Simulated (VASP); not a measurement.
Computed with PBE GGA, VASP's PBE PAW potentials (set 64) (plane waves; VASP).

A VASP calculation is set up with these files.

KPOINTS:
```
kpoints
0
G
5 5 5
0 0 0
```

### POSCAR
```
Cr
1
    2.8159650000     0.0000000000     0.0000000000
    0.0000000000     2.8441290000     0.0000000000
    0.0000000000     0.0000000000     2.8880030000
Cr
2
Direct
  0.0000000000   0.0000000000   0.0000000000
  0.5085770000   0.5000000000   0.5000000000
```

### INCAR
```
! general
SYSTEM  = Cr
PREC    = Accurate
ENCUT   = 400
LREAL   = .False.
LASPH   = .True.

! electronic loop
EDIFF   = 1E-6
NELM    = 100
ALGO    = Normal
LMAXMIX = 4

! smearing
ISMEAR  = 1
SIGMA   = 0.1

! functional
GGA     = PE

! spin
ISPIN   = 2
MAGMOM  = 1.5 -1.5

! ions
ISIF    = 2

! output
LWAVE   = .False.
LCHARG  = .False.
LORBIT  = 10
```

POTCAR, in this order: Cr_pv (PBE.64 set). Program: vasp_std.

Output

### OSZICAR
```
       N       E                     dE             d eps       ncg     rms          rms(c)
DAV:   1     0.199324719589E+03    0.19932E+03   -0.12592E+04  1744   0.154E+03
DAV:   2    -0.145918938012E+02   -0.21392E+03   -0.21239E+03  1784   0.454E+02
DAV:   3    -0.219801651863E+02   -0.73883E+01   -0.73635E+01  2224   0.954E+01
DAV:   4    -0.220862769426E+02   -0.10611E+00   -0.10609E+00  1968   0.117E+01
DAV:   5    -0.220892182918E+02   -0.29413E-02   -0.29413E-02  2512   0.157E+00    0.188E+01
DAV:   6    -0.190008443306E+02    0.30884E+01   -0.17919E+01  1920   0.511E+01    0.495E+00
DAV:   7    -0.190220872483E+02   -0.21243E-01   -0.30851E-01  1968   0.756E+00    0.308E+00
DAV:   8    -0.190228266469E+02   -0.73940E-03   -0.26626E-02  2352   0.174E+00    0.109E+00
DAV:   9    -0.190181981043E+02    0.46285E-02   -0.45730E-02  2136   0.173E+00    0.363E-01
DAV:  10    -0.190194131958E+02   -0.12151E-02   -0.42673E-03  2568   0.641E-01    0.197E-01
DAV:  11    -0.190200012493E+02   -0.58805E-03   -0.85904E-03  2208   0.537E-01    0.109E-01
DAV:  12    -0.190201698937E+02   -0.16864E-03   -0.38953E-03  2144   0.414E-01    0.411E-02
DAV:  13    -0.190201964373E+02   -0.26544E-04   -0.73222E-05  1760   0.117E-01    0.253E-02
DAV:  14    -0.190202059914E+02   -0.95541E-05   -0.62931E-05  2088   0.454E-02    0.154E-02
DAV:  15    -0.190202084529E+02   -0.24615E-05   -0.86771E-05  2192   0.590E-02    0.293E-03
DAV:  16    -0.190202085641E+02   -0.11118E-06   -0.38436E-06  1760   0.158E-02
   1 F= -.19020209E+02 E0= -.19020048E+02  d E =-.482172E-03  mag=    -0.0000
```

### OUTCAR
```
------------------------ aborting loop because EDIFF is reached ----------------------------------------
  FORCE on cell =-STRESS in cart. coord.  units (eV):
  Direction    XX          YY          ZZ          XY          YZ          ZX
  --------------------------------------------------------------------------------------
  Total        1.0665741      0.5230040     -0.0449010      0.0000000      0.0000000      0.0000000
  in kB       73.8800894     36.2277506     -3.1102281      0.0000000      0.0000000      0.0000000
  external PRESSURE =      35.6658706 kB  Pullay stress =       0.0000000 kB
  volume of cell :       23.13
      direct lattice vectors                 reciprocal lattice vectors
     2.815965000  0.000000000  0.000000000     0.355118050  0.000000000  0.000000000
     0.000000000  2.844129000  0.000000000     0.000000000  0.351601492  0.000000000
     0.000000000  0.000000000  2.888003000     0.000000000  0.000000000  0.346260028
 POSITION                                       TOTAL-FORCE (eV/Angst)
 -----------------------------------------------------------------------------------
      0.00000      0.00000      0.00000         0.107446      0.000000      0.000000
      1.43214      1.42206      1.44400        -0.107446      0.000000      0.000000
 -----------------------------------------------------------------------------------
    total drift:                                0.000023      0.000000      0.000014
  FREE ENERGIE OF THE ION-ELECTRON SYSTEM (eV)
  ---------------------------------------------------
  free  energy   TOTEN  =       -19.0202085641 eV

  energy  without entropy=      -19.0197263918  energy(sigma->0) =      -19.02004784

 total charge

# of ion       s       p       d       tot
------------------------------------------
    1        0.439   6.409   4.210  11.058
    2        0.439   6.409   4.210  11.058
--------------------------------------------------
tot          0.879  12.817   8.419  22.115

 magnetization (x)

# of ion       s       p       d       tot
------------------------------------------
    1        0.015   0.008   1.112   1.135
    2       -0.015  -0.008  -1.112  -1.135
--------------------------------------------------
tot          0.000   0.000  -0.000  -0.000
```
(Selected blocks of OUTCAR.)

**OUTCAR**
```
 val. band max:       10.9482060461   @ k =   0.4000   0.0000   0.4000

 cond. band min:      10.9950294138   @ k =   0.0000   0.0000   0.4000


 Fermi energy:        10.9839056094

 spin component 1

 k-point     1 :       0.0000    0.0000    0.0000
  band No.  band energies     occupation
      1     -32.6504      1.00000
      2     -32.6273      1.00000
      3     -32.6109      1.00000
      4     -31.3443      1.00000
      5     -31.3297      1.00000
      6     -31.3172      1.00000
      7       3.1098      1.00000
      8       6.6380      1.00000
      9       6.7048      1.00000
     10       9.9373      1.00000
     11      10.0232      1.00000
     12      10.1424      1.00000
     13      12.1024     -0.00000
     14      12.2984     -0.00000
     15      13.5690      0.00000
     16      13.5936      0.00000

 k-point     2 :       0.2000    0.0000    0.0000
  band No.  band energies     occupation
      1     -32.6499      1.00000
      2     -32.6176      1.00000
      3     -32.5963      1.00000
      4     -31.4110      1.00000
      5     -31.3695      1.00000
      6     -31.3523      1.00000
      7       3.9807      1.00000
      8       7.0968      1.00000
      9       7.1624      1.00000
     10       9.9512      1.00000
     11      10.0676      1.00000
     12      10.2180      1.00000
     13      11.6802     -0.00000
     14      12.3905     -0.00000
     15      12.5968     -0.00000
     16      12.6362     -0.00000

 k-point     3 :       0.4000    0.0000    0.0000
  band No.  band energies     occupation
      1     -32.7113      1.00000
      2     -32.5602      1.00000
      3     -32.5432      1.00000
      4     -31.5629      1.00000
      5     -31.4120      1.00000
      6     -31.3906      1.00000
      7       6.0892      1.00000
      8       7.5920      1.00000
      9       8.3202      1.00000
     10       9.9646      1.00000
     11      10.0693      1.00000
...
```

The crystal is antiferromagnetic bcc Cr, strained on purpose to an orthorhombic cell and with one atom moved off the body centre, hence the forces and the uneven stress. The cell was not relaxed at this level. Cr is a metal: the printed band maximum and minimum are only the levels of this mesh next to the Fermi energy, not the edges of a gap. The k-mesh is coarse (spacing up to 0.45 per Å, 2π included), so the numbers may not be converged in it. The run is one of a series of settings (KPOINTS 5×5×5 Γ-centred mesh against the base run), some of them coarse on purpose.
